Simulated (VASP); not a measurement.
Given:

```yaml
crystal:
  lattice:
    - [0.00000, 1.75634, 1.75634]
    - [1.75634, 0.00000, 1.75634]
    - [1.75634, 1.75634, 0.00000]
  atoms:
    - { symbol: Ni, position: [0.00000, 0.00000, 0.00000], spin: 0.6 }
```

Method: PBE GGA, VASP's PBE PAW potentials (set 64) (plane waves; VASP). Numerical set-up: 480 eV cut-off, 22×22×22 Γ-centred mesh, first-order Methfessel-Paxton smearing of 0.10 eV, potentials Ni.

Stress in GPa, positive for a compressed cell; the cube axes lie along x, y and z, and the ions stay on their sites.

```
strain                        σxx    σyy    σzz
--------------------------  -----  -----  -----
none                         0.93   0.93   0.93
εxx = +0.5 %, εyy = +0.5 %  -1.23  -1.23  -0.62
εxx = -0.5 %, εyy = -0.5 %   3.23   3.23   2.57
εxx = +1.0 %, εyy = +1.0 %  -3.27  -3.27  -2.11
εxx = -1.0 %, εyy = -1.0 %   5.66   5.66   4.28
εxx = +1.5 %, εyy = +1.5 %  -5.20  -5.20  -3.54
εxx = -1.5 %, εyy = -1.5 %   8.22   8.22   6.09
εxx = +2.0 %, εyy = +2.0 %  -7.01  -7.01  -4.90
εxx = -2.0 %, εyy = -2.0 %  10.93  10.93   7.98
```

Q: Fit C11 and C12 to these rows, and predict the stress for εxx = +2.5 %, εyy = +2.5 %.

A: Least squares on Δσ_i = −C11 ε_i − C12 (ε_j + ε_k) over all components shown gives C11 = 287 GPa and C12 = 161 GPa, and so σxx, σyy, σzz = -10.26, -10.26, -7.10 GPa. The run gave -8.72, -8.72, -6.19 GPa; the difference holds the non-linear terms and numerical noise.

Left out are shears, moved atoms, failed runs and, from the fit, strains over 2.5 %.

The compound is Ni in the fcc structure. The spin order is the one that the start imposed; others were not tried in this run.
